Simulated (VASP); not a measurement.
Output of a VASP run:

**OSZICAR**
```
       N       E                     dE             d eps       ncg     rms          rms(c)
DAV:   1     0.200519853382E+03    0.20052E+03   -0.15054E+04   576   0.219E+03
DAV:   2     0.111901416081E+02   -0.18933E+03   -0.18731E+03   580   0.430E+02
DAV:   3    -0.648968981591E+01   -0.17680E+02   -0.17518E+02   668   0.142E+02
DAV:   4    -0.702286712513E+01   -0.53318E+00   -0.53134E+00   654   0.260E+01
DAV:   5    -0.704400987511E+01   -0.21143E-01   -0.21140E-01   774   0.484E+00    0.330E+00
DAV:   6    -0.701859331960E+01    0.25417E-01   -0.25135E-02   672   0.217E+00    0.197E+00
DAV:   7    -0.700955545749E+01    0.90379E-02   -0.50179E-02   632   0.255E+00    0.177E-01
DAV:   8    -0.701265658776E+01   -0.31011E-02   -0.65590E-03   608   0.953E-01    0.558E-02
DAV:   9    -0.701333581260E+01   -0.67922E-03   -0.11226E-03   616   0.233E-01    0.176E-02
DAV:  10    -0.701339824614E+01   -0.62434E-04   -0.11138E-04   740   0.685E-02    0.818E-03
DAV:  11    -0.701341308245E+01   -0.14836E-04   -0.40010E-05   590   0.461E-02    0.270E-03
DAV:  12    -0.701341285435E+01    0.22810E-06   -0.10263E-06   510   0.132E-02
   1 F= -.70134129E+01 E0= -.70130725E+01  d E =-.701341E+01
       N       E                     dE             d eps       ncg     rms          rms(c)
DAV:   1    -0.118365164303E+02   -0.48231E+01   -0.12539E+02   628   0.224E+02    0.113E+01
DAV:   2    -0.814675701514E+01    0.36898E+01   -0.61454E+00   716   0.428E+01    0.536E+00
DAV:   3    -0.714192545384E+01    0.10048E+01   -0.34483E+00   754   0.290E+01    0.694E-01
DAV:   4    -0.710165016370E+01    0.40275E-01   -0.21199E-01   738   0.643E+00    0.309E-01
DAV:   5    -0.709549391630E+01    0.61562E-02   -0.10795E-02   816   0.152E+00    0.973E-02
DAV:   6    -0.709535171173E+01    0.14220E-03   -0.17773E-03   622   0.356E-01    0.447E-02
DAV:   7    -0.709535820350E+01   -0.64918E-05   -0.11107E-04   694   0.144E-01    0.116E-02
DAV:   8    -0.709540002520E+01   -0.41822E-04   -0.11921E-04   668   0.594E-02    0.426E-03
DAV:   9    -0.709540117814E+01   -0.11529E-05   -0.35101E-06   528   0.234E-02    0.165E-03
DAV:  10    -0.709540051982E+01    0.65832E-06   -0.84505E-07   438   0.690E-03
   2 F= -.70954005E+01 E0= -.70951282E+01  d E =-.819877E-01
       N       E                     dE             d eps       ncg     rms          rms(c)
DAV:   1    -0.734116066975E+01   -0.24576E+00   -0.52121E+00   638   0.376E+01    0.262E+00
DAV:   2    -0.714725115621E+01    0.19391E+00   -0.36026E-01   724   0.101E+01    0.117E+00
DAV:   3    -0.710351662250E+01    0.43735E-01   -0.13220E-01   746   0.590E+00    0.174E-01
DAV:   4    -0.710141020707E+01    0.21064E-02   -0.49172E-03   610   0.865E-01    0.412E-02
DAV:   5    -0.710132551690E+01    0.84690E-04   -0.25780E-04   824   0.139E-01    0.212E-02
DAV:   6    -0.710133730359E+01   -0.11787E-04   -0.58132E-05   586   0.856E-02    0.105E-02
DAV:   7    -0.710134212868E+01   -0.48251E-05   -0.35485E-06   526   0.126E-02    0.225E-03
DAV:   8    -0.710134242577E+01   -0.29709E-06   -0.47726E-06   452   0.940E-03
   3 F= -.71013424E+01 E0= -.71010812E+01  d E =-.879296E-01
```

### OUTCAR
```
------------------------ aborting loop because EDIFF is reached ----------------------------------------
  FORCE on cell =-STRESS in cart. coord.  units (eV):
  Direction    XX          YY          ZZ          XY          YZ          ZX
  --------------------------------------------------------------------------------------
  Total       -0.0045300     -0.0045300     -0.0045300      0.0000000      0.0000000      0.0000000
  in kB       -0.0960700     -0.0960700     -0.0960700      0.0000000      0.0000000      0.0000000
  external PRESSURE =      -0.0960700 kB  Pullay stress =       0.0000000 kB
  volume of cell :       75.55
      direct lattice vectors                 reciprocal lattice vectors
    -0.000000000  3.355296594  3.355296594    -0.149018123  0.149018123  0.149018123
     3.355296594  0.000000000  3.355296594     0.149018123 -0.149018123  0.149018123
     3.355296594  3.355296594  0.000000000     0.149018123  0.149018123 -0.149018123
 POSITION                                       TOTAL-FORCE (eV/Angst)
 -----------------------------------------------------------------------------------
      0.00000      0.00000      0.00000         0.000000      0.000000      0.000000
      1.67765      1.67765      1.67765        -0.000000     -0.000000     -0.000000
 -----------------------------------------------------------------------------------
    total drift:                                0.000000      0.000000      0.000000
  FREE ENERGIE OF THE ION-ELECTRON SYSTEM (eV)
  ---------------------------------------------------
  free  energy   TOTEN  =        -7.1013424258 eV

  energy  without entropy=       -7.1008199506  energy(sigma->0) =       -7.10108119

 reached required accuracy - stopping structural energy minimisation
```
(Selected blocks of OUTCAR.)

### POSCAR
```
Sn
1
    0.0000000000     3.2445000000     3.2445000000
    3.2445000000     0.0000000000     3.2445000000
    3.2445000000     3.2445000000     0.0000000000
Sn
2
Direct
  0.0000000000   0.0000000000   0.0000000000
  0.2500000000   0.2500000000   0.2500000000
```

Task: Write an INCAR and KPOINTS that could have produced this output.

Result: Several could match; the one computed here: the input of the run itself, revPBE GGA, plane waves, VASP's PBE PAW potentials (set 64).

KPOINTS:
```
Automatic mesh
0
Gamma
6 6 6
0 0 0
```

**INCAR**
```
SYSTEM = Sn
PREC = Accurate; ENCUT = 520; LREAL = .FALSE.
LASPH = .TRUE.
EDIFF = 1E-6; NELM = 100; ALGO = Normal
LMAXMIX = 4
ISMEAR = 0; SIGMA = 0.05
GGA = RE
IBRION = 2; NSW = 60; ISIF = 3
EDIFFG = -0.01
LWAVE = .FALSE.; LCHARG = .FALSE.
```

POTCAR, in this order: Sn_d (PBE.64 set). Program: vasp_std.

Energy and stress use the plane-wave basis of the starting cell.

The compound is Sn in the diamond structure, grey tin, stable below 13 °C. This run relaxes it. Symmetry was kept, so distortions that lower it aren't found.
